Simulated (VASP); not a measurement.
Data:

```
CELL_PARAMETERS angstrom
      3.54025     0.00000     0.00000
      0.00000     3.54025     0.00000
      0.00000     0.00000     3.54025
ATOMIC_POSITIONS crystal
  Fe 0.00000 0.00000 0.00000
  Ni 0.00000 0.50000 0.50000
  Ni 0.50000 0.00000 0.50000
  Ni 0.50000 0.50000 0.00000
```
Starting moments (μB, in the order of the record's atoms Fe Ni Ni Ni): 2.9 0.6 0.6 0.6.

All values below come from PBE GGA, VASP's PBE PAW potentials (set 64) (plane waves; VASP). Numerical set-up: 480 eV cut-off, 12×12×12 Γ-centred mesh, first-order Methfessel-Paxton smearing of 0.10 eV, potentials Fe Ni.

Stress in GPa, positive for a compressed cell; the cube axes lie along x, y and z, and the ions stay on their sites.

| strain | σxx | σyy | σzz |
|---|---|---|---|
| none | 0.42 | 0.42 | 0.42 |
| εxx = +0.5 %, εyy = +0.5 % | -1.71 | -1.71 | -1.13 |
| εxx = -0.5 %, εyy = -0.5 % | 2.63 | 2.63 | 1.99 |
| εxx = +1.0 %, εyy = +1.0 % | -3.70 | -3.70 | -2.57 |
| εxx = -1.0 %, εyy = -1.0 % | 5.00 | 5.00 | 3.67 |
| εxx = +1.5 %, εyy = +1.5 % | -5.56 | -5.56 | -3.94 |
| εxx = -1.5 %, εyy = -1.5 % | 7.51 | 7.51 | 5.41 |
| εxx = +2.0 %, εyy = +2.0 % | -7.33 | -7.33 | -5.26 |
| εxx = -2.0 %, εyy = -2.0 % | 10.16 | 10.16 | 7.23 |

**Question.** Fit C11 and C12 to these rows, and predict the stress for εxx = -3.0 %, εyy = -3.0 %.

**Answer.** Least squares on Δσ_i = −C11 ε_i − C12 (ε_j + ε_k) over all components shown gives C11 = 280 GPa and C12 = 156 GPa, and so σxx, σyy, σzz = 13.51, 13.51, 9.78 GPa. The run gave 15.92, 15.92, 11.15 GPa; the difference holds the non-linear terms and numerical noise.

Left out are shears, moved atoms, failed runs and, from the fit, strains over 2.5 %.

The compound is Ni3Fe in the L1_2 structure. The spin order is the one that the start imposed; others were not tried in this run.
